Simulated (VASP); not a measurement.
# A VASP study of Mn2Ga2S5 (PBEsol + U): structure first, properties next, part 7 of 8

Wanted: the relaxed cell of Mn2Ga2S5 and its properties. The start is a computed cell from the Materials Project.

VASP 6.6.1; PBEsol, DFT+U (Mn d 3 eV), spin-polarised from a ferromagnetic start; plane waves and PAW (Mn_pv, Ga_d, S).

Still holding for the runs below: The magnetic state follows from one typed start and may not be the lowest.

So far, gap on the k-mesh (eV): step 2 (full relaxation (PBEsol + U)) 0.103; step 3 (second relaxation) 0.101; step 4 (single point with fields (PBEsol + U)) 0.101; step 6 (total and projected DOS (PBEsol + U)) 0.0966. The relaxed cell has a = 3.678, c = 15.262 Å (conventional setting).

### 7. Zone-centre phonons (PBEsol + U)

Zone-centre modes test whether the atoms sit at a minimum within this cell. IBRION = 6 takes the force constants from differences of forces between displaced cells, so the forces must be tight.

INCAR

```
SYSTEM = Mn2Ga2S5
PREC = Accurate
ENCUT = 400
EDIFF = 1E-08
NELM = 100
ISMEAR = 1
SIGMA = 0.2
LREAL = .FALSE.
ALGO = Normal
GGA = PS
NBANDS = 61
ISPIN = 2
MAGMOM = 4.485 4.485 0.026 0.026 0.087 0.048 0.048 0.018 0.018
LDAU = .TRUE.
LDAUTYPE = 2
LDAUL = 2 -1 -1
LDAUU = 3 0 0
LDAUJ = 0 0 0
LDAUPRINT = 1
LASPH = .TRUE.
LMAXMIX = 4
LORBIT = 11
LWAVE = .FALSE.
LCHARG = .FALSE.
KPAR = 8
IBRION = 6
NFREE = 2
POTIM = 0.015
ISIF = 2
NSW = 1
```

POSCAR

```
Mn2Ga2S5
1.0
    3.6777737886      0.0000000000      0.0000000000
   -1.8388868943      3.1850455303      0.0000000000
    0.0000000000      0.0000000000     15.2622548841
Mn Ga S
2 2 5
Direct
    0.3333333300      0.6666666700      0.4010638604
    0.6666666700      0.3333333300      0.5989361396
    0.3333333300      0.6666666700      0.8300474443
    0.6666666700      0.3333333300      0.1699525557
    0.0000000000      0.0000000000      0.5000000000
    0.3333333300      0.6666666700      0.6865869168
    0.6666666700      0.3333333300      0.3134130832
    0.3333333300      0.6666666700      0.1040994501
    0.6666666700      0.3333333300      0.8959005499
```

KPOINTS

```
Automatic mesh
0
Gamma
9 9 2
0 0 0
```

PAW data sets: Mn_pv, Ga_d and S (PBE family, release 64).

The run is started by

```
$ mpirun -np 8 vasp_std
```

What it wrote:

```text
[... set-up lines as in an earlier step ...]
 entering main loop
       N       E                     dE             d eps       ncg     rms          rms(c)
DAV:   1     0.804154827782E+03    0.80415E+03   -0.33317E+04  6969   0.146E+03
DAV:   2     0.762578073789E+02   -0.72790E+03   -0.66841E+03  6224   0.471E+02
DAV:   3    -0.440896571755E+02   -0.12035E+03   -0.11679E+03  6682   0.154E+02
DAV:   4    -0.520961512111E+02   -0.80065E+01   -0.79238E+01  7240   0.420E+01
DAV:   5    -0.523675289175E+02   -0.27138E+00   -0.27063E+00  7347   0.770E+00    0.207E+01
DAV:   6    -0.508640165008E+02    0.15035E+01   -0.18133E+01  7007   0.358E+01    0.196E+01
DAV:   7    -0.513528579858E+02   -0.48884E+00   -0.29031E+00  6763   0.100E+01    0.114E+01
DAV:   8    -0.512438290259E+02    0.10903E+00   -0.44371E-01  7880   0.559E+00    0.570E+00
DAV:   9    -0.512530176319E+02   -0.91886E-02   -0.18364E-01  8041   0.230E+00    0.142E+00
DAV:  10    -0.512551337458E+02   -0.21161E-02   -0.71568E-02  6889   0.212E+00    0.621E-01
DAV:  11    -0.512563306339E+02   -0.11969E-02   -0.72534E-03  7622   0.360E-01    0.292E-01
DAV:  12    -0.512570995008E+02   -0.76887E-03   -0.18854E-03  6568   0.182E-01    0.154E-01
DAV:  13    -0.512575462504E+02   -0.44675E-03   -0.36796E-04  7142   0.143E-01    0.998E-02
DAV:  14    -0.512577084619E+02   -0.16221E-03   -0.76731E-05  7504   0.383E-02    0.650E-02
DAV:  15    -0.512578957238E+02   -0.18726E-03   -0.10584E-04  6624   0.482E-02    0.280E-02
DAV:  16    -0.512579238497E+02   -0.28126E-04   -0.16033E-05  7365   0.222E-02    0.154E-02
DAV:  17    -0.512579330632E+02   -0.92135E-05   -0.48963E-06  7120   0.723E-03    0.955E-03
DAV:  18    -0.512579369101E+02   -0.38469E-05   -0.35977E-06  6933   0.606E-03    0.365E-03
DAV:  19    -0.512579370931E+02   -0.18298E-06   -0.38080E-07  7151   0.305E-03    0.161E-03
DAV:  20    -0.512579370342E+02    0.58910E-07   -0.29137E-08  6423   0.736E-04    0.711E-04
DAV:  21    -0.512579370879E+02   -0.53711E-07   -0.48521E-09  4540   0.337E-04    0.442E-04
DAV:  22    -0.512579370980E+02   -0.10055E-07   -0.55630E-09  4761   0.322E-04    0.165E-04
DAV:  23    -0.512579371119E+02   -0.13984E-07   -0.11964E-09  3782   0.174E-04    0.110E-04
DAV:  24    -0.512579371140E+02   -0.21028E-08   -0.38463E-10  3604   0.987E-05
   1 F= -.51257937E+02 E0= -.51258574E+02  d E =0.190965E-02  mag=     9.9968
 Found    10 degrees of freedom:
 Finite differences POTIM= 0.01500 DOF=  10
 bond charge predicted
       N       E                     dE             d eps       ncg     rms          rms(c)
DAV:   1    -0.512192994807E+02    0.38638E-01   -0.11485E+00 27220   0.146E+01    0.110E+00
DAV:   2    -0.512558924250E+02   -0.36593E-01   -0.30353E-01 21337   0.185E+00    0.467E-01
DAV:   3    -0.512574946406E+02   -0.16022E-02   -0.80903E-03 22327   0.385E-01    0.162E-01
DAV:   4    -0.512575009532E+02   -0.63126E-05   -0.44923E-04 30036   0.801E-02    0.128E-01
DAV:   5    -0.512574640049E+02    0.36948E-04   -0.13540E-05 27387   0.503E-02    0.900E-02
DAV:   6    -0.512574437871E+02    0.20218E-04   -0.38183E-05 27922   0.778E-02    0.193E-02
DAV:   7    -0.512574455572E+02   -0.17701E-05   -0.12909E-05 22920   0.148E-02    0.599E-03
DAV:   8    -0.512574455482E+02    0.90367E-08   -0.43107E-07 22259   0.459E-03    0.392E-03
DAV:   9    -0.512574455215E+02    0.26617E-07   -0.86970E-08 22575   0.283E-03    0.184E-03
DAV:  10    -0.512574455197E+02    0.17935E-08   -0.25811E-08 19404   0.155E-03
   2 F= -.51257446E+02 E0= -.51258082E+02  d E =0.190964E-02  mag=     9.9967
[... from here on, the cycles between the ionic steps are left out ...]
   3 F= -.51257446E+02 E0= -.51258082E+02  d E =0.190965E-02  mag=     9.9967
   4 F= -.51256922E+02 E0= -.51257582E+02  d E =0.198184E-02  mag=     9.9973
   5 F= -.51257088E+02 E0= -.51257701E+02  d E =0.183964E-02  mag=     9.9961
   6 F= -.51257288E+02 E0= -.51257925E+02  d E =0.191091E-02  mag=     9.9968
   7 F= -.51257288E+02 E0= -.51257925E+02  d E =0.191092E-02  mag=     9.9967
   8 F= -.51256000E+02 E0= -.51256574E+02  d E =0.172280E-02  mag=     9.9952
   9 F= -.51255740E+02 E0= -.51256442E+02  d E =0.210764E-02  mag=     9.9980
  10 F= -.51257639E+02 E0= -.51258276E+02  d E =0.191090E-02  mag=     9.9967
  11 F= -.51257639E+02 E0= -.51258276E+02  d E =0.191090E-02  mag=     9.9967
  12 F= -.51257076E+02 E0= -.51257711E+02  d E =0.190623E-02  mag=     9.9967
  13 F= -.51257076E+02 E0= -.51257711E+02  d E =0.190622E-02  mag=     9.9967
  14 F= -.51257546E+02 E0= -.51258183E+02  d E =0.191274E-02  mag=     9.9967
  15 F= -.51257546E+02 E0= -.51258183E+02  d E =0.191274E-02  mag=     9.9967
  16 F= -.51256038E+02 E0= -.51256725E+02  d E =0.206103E-02  mag=     9.9978
  17 F= -.51256154E+02 E0= -.51256747E+02  d E =0.177761E-02  mag=     9.9957
  18 F= -.51257253E+02 E0= -.51257890E+02  d E =0.191105E-02  mag=     9.9967
  19 F= -.51257253E+02 E0= -.51257890E+02  d E =0.191104E-02  mag=     9.9967
  20 F= -.51257163E+02 E0= -.51257769E+02  d E =0.181835E-02  mag=     9.9961
 Finite differences progress:
  Degree of freedom:  10/ 10
  Displacement:        1/  2
  Total:              19/ 20
 bond charge predicted
       N       E                     dE             d eps       ncg     rms          rms(c)
DAV:   1    -0.512533188808E+02    0.38442E-02   -0.81697E-01  6456   0.206E+00    0.341E-01
DAV:   2    -0.512569641737E+02   -0.36453E-02   -0.44055E-02  7244   0.691E-01    0.136E-01
DAV:   3    -0.512570690456E+02   -0.10487E-03   -0.20100E-03  7812   0.161E-01    0.962E-02
DAV:   4    -0.512570419748E+02    0.27071E-04   -0.10372E-04  7767   0.473E-02    0.663E-02
DAV:   5    -0.512570168168E+02    0.25158E-04   -0.50135E-05  7366   0.283E-02    0.306E-02
DAV:   6    -0.512570155472E+02    0.12696E-05   -0.22850E-05  7534   0.220E-02    0.194E-02
DAV:   7    -0.512570155709E+02   -0.23720E-07   -0.81530E-06  6878   0.948E-03    0.178E-02
DAV:   8    -0.512570143704E+02    0.12005E-05   -0.16828E-06  7521   0.478E-03    0.107E-02
DAV:   9    -0.512570139596E+02    0.41078E-06   -0.18086E-06  6856   0.439E-03    0.329E-03
DAV:  10    -0.512570139917E+02   -0.32089E-07   -0.45608E-07  7630   0.234E-03    0.231E-03
DAV:  11    -0.512570140023E+02   -0.10612E-07   -0.46066E-08  6880   0.114E-03    0.174E-03
DAV:  12    -0.512570139974E+02    0.48658E-08   -0.32236E-08  5844   0.698E-04
  21 F= -.51257014E+02 E0= -.51257681E+02  d E =0.200082E-02  mag=     9.9973
 Finite differences progress:
  Degree of freedom:  10/ 10
  Displacement:        2/  2
  Total:              20/ 20
```

Wall time 33 min (8 MPI ranks of AMD EPYC 7R13 (Zen 3), shared host); peak memory 11 GiB; 3.9 h of CPU time.

(Part 7 of 8 ends here.)

[Lines on the potential files, build, host, timing and source positions are cut from VASP's logs without a mark.]

[Logs are printed without paths, hosts, clocks, repeated set-up lines and the standing remarks that a program may print on its own settings, such as how far it seeks lower states.]

[Hosts, paths, dates, database ids (printed as entryN), source tags and the programs' standing remarks are cut or masked in the printed files.]

[A measured line is paired with the nearest computed mode of its activity, which favours agreement.]

[In band tables of VASP the shares of atoms and orbitals are scaled to a sum of 1 inside the atoms' spheres.]
